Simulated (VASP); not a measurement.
# GeH₂ClF: constrained RPA: how the levels kept from screening move one pair's Coulomb integrals

GeH₂ClF, molecule in box, 5 atoms in the cell. PBE, constrained RPA for the effective Coulomb interaction; PAW potentials F_GW, Ge_d_GW, Cl_GW, H_GW (PBE set).

Room added around the molecule (Å): 8; Target states: HOMO and LUMO; Empty bands asked for: 363; Cutoff of the response function (eV): 80.

## Input

INCAR.step1:
```
SYSTEM = GeH2ClF
  ENCUT = 490
  PREC = Accurate
  ISMEAR = -1
  SIGMA = 0.02
  LASPH = .TRUE.
  EDIFF = 1E-7
  GGA = PE
  ALGO = Normal
  NELM = 150
  LWAVE = .TRUE.
  LCHARG = .FALSE.
```

INCAR.step2, as INCAR.step1 but for:
```
- NELM = 150
+ NELM = 40
+ NELMIN = 12
+ NBANDS = 378
+ LOPTICS = .TRUE.
```

INCAR.step3:
```
SYSTEM = GeH2ClF
  ENCUT = 490
  PREC = Accurate
  ISMEAR = -1
  SIGMA = 0.02
  LASPH = .TRUE.
  GGA = PE
  ALGO = CRPA
  NBANDS = 380
  ENCUTGW = 80
  PRECFOCK = Fast
  LOCALIZED_BASIS = BLOCH
  LWAVE = .FALSE.
  LCHARG = .FALSE.
  NTARGET_STATES = 15 16
```

INCAR.step4, as INCAR.step3 but for:
```
+ NCRPA_BANDS = 15 16
```

INCAR.step5 to INCAR.step6 change the same tag again: NCRPA_BANDS = 14 15 16 17, 13 14 15 16 17 18.

KPOINTS:
```
k-points
0
Gamma
  1 1 1
```

POSCAR:
```
GeH2ClF
1.0
   10.8600000000      0.0000000000      0.0000000000
    0.0000000000     10.6200000000      0.0000000000
    0.0000000000      0.0000000000     10.4600000000
F Ge Cl H
1 1 1 2
Direct
    0.4738305700      0.4583145000      0.6173996200
    0.5089963200      0.4977495300      0.4611759100
    0.3680939200      0.6233709900      0.3987093700
    0.5023388600      0.3766290100      0.3826003800
    0.6319060800      0.5677495300      0.4637762800
```

Commands (each step's output is kept before the next begins):
```
cat potpaw_PBE.64/F_GW/POTCAR potpaw_PBE.64/Ge_d_GW/POTCAR potpaw_PBE.64/Cl_GW/POTCAR potpaw_PBE.64/H_GW/POTCAR > POTCAR
cp INCAR.step1 INCAR
mpirun -np 4 vasp_std > vasp.out
cp INCAR.step2 INCAR
mpirun -np 4 vasp_std > vasp.out
cp INCAR.step3 INCAR
mpirun -np 4 vasp_std > vasp.out
rm WFULL*.tmp
cp INCAR.step4 INCAR
mpirun -np 4 vasp_std > vasp.out
rm WFULL*.tmp
cp INCAR.step5 INCAR
mpirun -np 4 vasp_std > vasp.out
rm WFULL*.tmp
cp INCAR.step6 INCAR
mpirun -np 4 vasp_std > vasp.out
```

## Result

- Smallest screened Coulomb mean in the table (eV): 6.69
- Largest (eV): 6.73

The same integrals with different levels kept from screening:

| Transitions left out of the screening | Number of target states | Screened Coulomb mean (eV) | Screened exchange between states (eV) | Bare exchange between states (eV) |
|---|---|---|---|---|
| nothing | 2 | 6.69 | 0.22 | 0.37 |
| HOMO and LUMO (bands 15 to 16) | 2 | 6.69 | 0.25 | 0.37 |
| HOMO-1 to LUMO+1 (bands 14 to 17) | 2 | 6.72 | 0.25 | 0.37 |
| HOMO-2 to LUMO+2 (bands 13 to 18) | 2 | 6.73 | 0.25 | 0.37 |

Target levels:

| Band | Energy (eV) | Occupation |
|---|---|---|
| 15 | -7.45 | 1.00 |
| 16 | -1.27 | 0.00 |

VASP 6.6.1 took 409 s on 4 cores (Intel Xeon Platinum 8259CL @ 2.50GHz (Skylake/Cascade Lake)), a shared host.
